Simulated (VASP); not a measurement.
Given:

```
CELL_PARAMETERS angstrom
      0.00000     3.07196     3.07196
      3.07196     0.00000     3.07196
      3.07196     3.07196     0.00000
ATOMIC_POSITIONS crystal
  Hg 0.00000 0.00000 0.00000
  Se 0.25000 0.25000 0.25000
```

Method: PBE GGA, VASP's PBE PAW potentials (set 64) (plane waves; VASP). Settings: 480 eV cut-off, 10×10×10 Γ-centred mesh, first-order Methfessel-Paxton smearing of 0.10 eV, potentials Hg Se.

Give the stress tensor in GPa (positive for a compressed cell).

```
3.02  0.00  0.00
0.00  3.02  0.00
0.00  0.00  3.02
```
The pressure is its mean diagonal, 3.02 GPa.

The compound is HgSe in the zinc blende structure. This cell was strained or had an atom moved on purpose.
